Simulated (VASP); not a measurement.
Computed with PBE GGA, VASP's PBE PAW potentials (set 64) (plane waves; VASP).

VASP input:

POSCAR:
```
ZrS2
1
    1.6624196563    -2.8793957400     0.0000000000
    1.6624196563     2.8793957400     0.0000000000
    0.0000000000     0.0000000000     5.1170855459
Zr S
1 2
Direct
  0.0000000000   0.0000000000   0.0000000000
  0.3333330000   0.6666670000   0.2991152712
  0.6666670000   0.3333330000   0.7008847288
```

INCAR:
```
ALGO = Normal
EDIFF = 1E-6
EDIFFG = -0.02
ENCUT = 500
GGA = PE
IBRION = 2
ISIF = 3
ISMEAR = 1
LASPH = .TRUE.
LCHARG = .FALSE.
LMAXMIX = 4
LREAL = .FALSE.
LWAVE = .FALSE.
NELM = 100
NSW = 40
PREC = Accurate
PSTRESS = 450
SIGMA = 0.1
SYSTEM = ZrS2
```

KPOINTS:
```
Automatic
0
G
 11 11 6
0 0 0
```

POTCAR, in this order: Zr_sv S (PBE.64 set). Program: vasp_std.

The run wrote:

OSZICAR:
```
...
DAV:   3    -0.160791963323E+02    0.11496E+01   -0.63296E+00  3864   0.191E+01    0.537E+00
DAV:   4    -0.161856367531E+02   -0.10644E+00   -0.41080E-01  3392   0.401E+00    0.257E+00
DAV:   5    -0.162339521963E+02   -0.48315E-01   -0.12467E-01  4336   0.204E+00    0.137E+00
DAV:   6    -0.162579786261E+02   -0.24026E-01   -0.60424E-02  4488   0.149E+00    0.337E-01
DAV:   7    -0.162586681759E+02   -0.68955E-03   -0.18196E-03  3296   0.401E-01    0.761E-02
DAV:   8    -0.162586130566E+02    0.55119E-04   -0.17248E-04  3528   0.119E-01    0.235E-02
DAV:   9    -0.162586094190E+02    0.36376E-05   -0.12622E-05  3360   0.232E-02    0.861E-03
DAV:  10    -0.162586103006E+02   -0.88160E-06   -0.52999E-06  3648   0.204E-02
   2 F= -.53171530E+01 E0= -.53170009E+01  d E =0.932991E+00
       N       E                     dE             d eps       ncg     rms          rms(c)
DAV:   1    -0.217962558944E+02   -0.55376E+01   -0.10614E+02  3184   0.108E+02    0.262E+01
DAV:   2    -0.201661334101E+02    0.16301E+01   -0.10204E+01  3776   0.281E+01    0.110E+01
DAV:   3    -0.192419654565E+02    0.92417E+00   -0.39641E+00  3952   0.148E+01    0.248E+00
DAV:   4    -0.193037142972E+02   -0.61749E-01   -0.22272E-01  3480   0.297E+00    0.146E+00
DAV:   5    -0.193404852733E+02   -0.36771E-01   -0.48977E-02  4376   0.115E+00    0.846E-01
DAV:   6    -0.193581760082E+02   -0.17691E-01   -0.24362E-02  4488   0.942E-01    0.349E-01
DAV:   7    -0.193593415180E+02   -0.11655E-02   -0.25395E-03  4536   0.386E-01    0.746E-02
DAV:   8    -0.193593730663E+02   -0.31548E-04   -0.92814E-05  3248   0.757E-02    0.281E-02
DAV:   9    -0.193593765173E+02   -0.34510E-05   -0.17617E-05  4112   0.204E-02    0.751E-03
DAV:  10    -0.193593756093E+02    0.90803E-06   -0.72917E-07  1896   0.870E-03
   3 F= -.63972241E+01 E0= -.63972735E+01  d E =-.147080E+00
       N       E                     dE             d eps       ncg     rms          rms(c)
DAV:   1    -0.193138194610E+02    0.45557E-01   -0.53803E-02  3104   0.231E+00    0.590E-01
DAV:   2    -0.193126807048E+02    0.11388E-02   -0.36862E-03  3000   0.614E-01    0.194E-01
DAV:   3    -0.193123201428E+02    0.36056E-03   -0.14192E-03  3968   0.297E-01    0.657E-02
DAV:   4    -0.193123520172E+02   -0.31874E-04   -0.10011E-04  3408   0.636E-02    0.324E-02
DAV:   5    -0.193123769866E+02   -0.24969E-04   -0.55558E-05  4296   0.390E-02    0.139E-02
DAV:   6    -0.193123819863E+02   -0.49997E-05   -0.39135E-06  3400   0.141E-02    0.403E-03
DAV:   7    -0.193123825401E+02   -0.55379E-06   -0.35527E-07  1472   0.545E-03
   4 F= -.63978538E+01 E0= -.63979052E+01  d E =-.147709E+00
       N       E                     dE             d eps       ncg     rms          rms(c)
DAV:   1    -0.191706919764E+02    0.14169E+00   -0.48726E+00  2688   0.167E+01    0.172E+00
DAV:   2    -0.191578038155E+02    0.12888E-01   -0.27593E-01  3712   0.397E+00    0.857E-01
DAV:   3    -0.191475331538E+02    0.10271E-01   -0.26150E-02  3688   0.138E+00    0.566E-01
DAV:   4    -0.191464446698E+02    0.10885E-02   -0.81282E-03  4112   0.554E-01    0.365E-01
DAV:   5    -0.191466379093E+02   -0.19324E-03   -0.65253E-04  4320   0.161E-01    0.236E-01
DAV:   6    -0.191468274687E+02   -0.18956E-03   -0.64735E-04  4336   0.141E-01    0.182E-02
DAV:   7    -0.191468321032E+02   -0.46346E-05   -0.35726E-05  4136   0.482E-02    0.878E-03
DAV:   8    -0.191468331557E+02   -0.10525E-05   -0.33068E-06  3232   0.160E-02    0.209E-03
DAV:   9    -0.191468332353E+02   -0.79576E-07   -0.10294E-07  1560   0.318E-03
   5 F= -.64531366E+01 E0= -.64529273E+01  d E =-.552828E-01
       N       E                     dE             d eps       ncg     rms          rms(c)
DAV:   1    -0.190137827426E+02    0.13305E+00   -0.24963E+00  2688   0.120E+01    0.125E+00
DAV:   2    -0.190069714948E+02    0.68112E-02   -0.14342E-01  3768   0.284E+00    0.662E-01
DAV:   3    -0.190016274743E+02    0.53440E-02   -0.13478E-02  3616   0.983E-01    0.428E-01
DAV:   4    -0.190009621904E+02    0.66528E-03   -0.46958E-03  4144   0.419E-01    0.261E-01
DAV:   5    -0.190010611734E+02   -0.98983E-04   -0.37121E-04  4272   0.122E-01    0.173E-01
DAV:   6    -0.190011668509E+02   -0.10568E-03   -0.33379E-04  4328   0.101E-01    0.138E-02
DAV:   7    -0.190011689850E+02   -0.21341E-05   -0.18008E-05  4096   0.347E-02    0.654E-03
DAV:   8    -0.190011697063E+02   -0.72126E-06   -0.15344E-06  2536   0.112E-02
   6 F= -.64632803E+01 E0= -.64631349E+01  d E =-.654264E-01
       N       E                     dE             d eps       ncg     rms          rms(c)
DAV:   1    -0.190179465186E+02   -0.16778E-01   -0.28132E-02  2720   0.127E+00    0.131E-01
DAV:   2    -0.190178747509E+02    0.71768E-04   -0.16117E-03  3784   0.301E-01    0.775E-02
DAV:   3    -0.190178161436E+02    0.58607E-04   -0.13230E-04  3544   0.985E-02    0.494E-02
DAV:   4    -0.190178066230E+02    0.95207E-05   -0.58505E-05  4192   0.470E-02    0.270E-02
DAV:   5    -0.190178062455E+02    0.37749E-06   -0.52511E-06  3600   0.149E-02
   7 F= -.64634162E+01 E0= -.64632691E+01  d E =-.655624E-01
       N       E                     dE             d eps       ncg     rms          rms(c)
DAV:   1    -0.189708486406E+02    0.46958E-01   -0.75556E-01  2736   0.749E+00    0.979E-01
DAV:   2    -0.189617364458E+02    0.91122E-02   -0.53749E-02  3528   0.144E+00    0.440E-01
DAV:   3    -0.189597272960E+02    0.20091E-02   -0.59933E-03  3280   0.658E-01    0.152E-01
DAV:   4    -0.189593944817E+02    0.33281E-03   -0.16239E-03  4240   0.276E-01    0.125E-01
DAV:   5    -0.189594253586E+02   -0.30877E-04   -0.88985E-05  3480   0.773E-02    0.410E-02
DAV:   6    -0.189594345446E+02   -0.91860E-05   -0.49160E-05  4432   0.510E-02    0.117E-02
DAV:   7    -0.189594365882E+02   -0.20436E-05   -0.29694E-06  2936   0.132E-02    0.530E-03
DAV:   8    -0.189594368674E+02   -0.27920E-06   -0.24304E-07  1552   0.447E-03
   8 F= -.64667003E+01 E0= -.64666065E+01  d E =-.328412E-02
       N       E                     dE             d eps       ncg     rms          rms(c)
DAV:   1    -0.189598278859E+02   -0.39130E-03   -0.29898E-05  2768   0.470E-02    0.618E-03
DAV:   2    -0.189598276140E+02    0.27192E-06   -0.21016E-06  2504   0.929E-03
   9 F= -.64667009E+01 E0= -.64666066E+01  d E =-.328472E-02
       N       E                     dE             d eps       ncg     rms          rms(c)
DAV:   1    -0.190293002074E+02   -0.69472E-01   -0.14302E-01  3008   0.378E+00    0.878E-01
DAV:   2    -0.190267556035E+02    0.25446E-02   -0.11799E-02  3224   0.103E+00    0.301E-01
DAV:   3    -0.190260114640E+02    0.74414E-03   -0.28954E-03  3976   0.373E-01    0.702E-02
DAV:   4    -0.190260318973E+02   -0.20433E-04   -0.29923E-04  4360   0.116E-01    0.587E-02
DAV:   5    -0.190260602961E+02   -0.28399E-04   -0.49710E-05  4064   0.429E-02    0.309E-02
DAV:   6    -0.190260705112E+02   -0.10215E-04   -0.42891E-05  4296   0.384E-02    0.657E-03
DAV:   7    -0.190260702683E+02    0.24292E-06   -0.12572E-06  2160   0.105E-02
  10 F= -.64660004E+01 E0= -.64659241E+01  d E =0.700534E-03
       N       E                     dE             d eps       ncg     rms          rms(c)
DAV:   1    -0.189799369754E+02    0.46134E-01   -0.75700E-02  3032   0.274E+00    0.642E-01
DAV:   2    -0.189785666766E+02    0.13703E-02   -0.61086E-03  3232   0.747E-01    0.218E-01
DAV:   3    -0.189781733110E+02    0.39337E-03   -0.15314E-03  3976   0.272E-01    0.517E-02
DAV:   4    -0.189781922296E+02   -0.18919E-04   -0.14829E-04  4376   0.818E-02    0.428E-02
DAV:   5    -0.189782162774E+02   -0.24048E-04   -0.27672E-05  4064   0.315E-02    0.218E-02
DAV:   6    -0.189782303767E+02   -0.14099E-04   -0.21518E-05  4296   0.273E-02    0.476E-03
DAV:   7    -0.189782310369E+02   -0.66020E-06   -0.59364E-07  1664   0.752E-03
  11 F= -.64668154E+01 E0= -.64667253E+01  d E =-.114492E-03
```

OUTCAR:
```
------------------------ aborting loop because EDIFF is reached ----------------------------------------
  FORCE on cell =-STRESS in cart. coord.  units (eV):
  Direction    XX          YY          ZZ          XY          YZ          ZX
  --------------------------------------------------------------------------------------
  Total       12.5138201     12.5138304     12.5142903      0.0000000     -0.0000000      0.0000000
  in kB      450.0864826    450.0868525    450.1033948      0.0000000     -0.0000000      0.0000000
  external PRESSURE =       0.0922433 kB  Pullay stress =     450.0000000 kB
  volume of cell :       44.55
      direct lattice vectors                 reciprocal lattice vectors
     1.593610823 -2.760216048  0.000000000     0.313752889 -0.181145241 -0.000000000
     1.593610823  2.760216048 -0.000000000     0.313752889  0.181145241 -0.000000000
     0.000000000  0.000000000  5.063480919     0.000000000  0.000000000  0.197492598
 POSITION                                       TOTAL-FORCE (eV/Angst)
 -----------------------------------------------------------------------------------
      0.00000      0.00000     -0.00000        -0.000000     -0.000000      0.000000
      1.59361      0.92007      1.57844        -0.000000      0.000000     -0.006340
      1.59361     -0.92007      3.48505         0.000000      0.000000      0.006340
 -----------------------------------------------------------------------------------
    total drift:                               -0.000000      0.000000     -0.000000
  FREE ENERGIE OF THE ION-ELECTRON SYSTEM (eV)
  ---------------------------------------------------
  free  energy   TOTEN  =       -18.9782310369 eV

  energy  without entropy=      -18.9779606987  energy(sigma->0) =      -18.97814092
  enthalpy is  TOTEN    =        -6.4668153978 eV   P V=       12.5114156391

 reached required accuracy - stopping structural energy minimisation
```
(Selected blocks of OUTCAR.)

### CONTCAR
```
ZrS2
   1.00000000000000
     1.5936108233232615   -2.7602160477173641    0.0000000000000000
     1.5936108233232615    2.7602160477173641   -0.0000000000000000
     0.0000000000000000    0.0000000000000000    5.0634809185093719
  Zr              S
     1     2
Direct
     0.0000000000000000    0.0000000000000000    0.0000000000000000
     0.3333330000000032    0.6666669999999968    0.3117292531983960
     0.6666669999999968    0.3333330000000032    0.6882707468016040
```

Energy and stress use the plane-wave basis of the starting cell. Without a dispersion term in the relaxation, distances and binding between the weakly bound layers, chains or molecules are unreliable, and so is what depends on them.

The compound is ZrS2 in the 1T layered structure. This run relaxes it under an external pressure of 45 GPa. Symmetry was kept, so distortions that lower it aren't found.
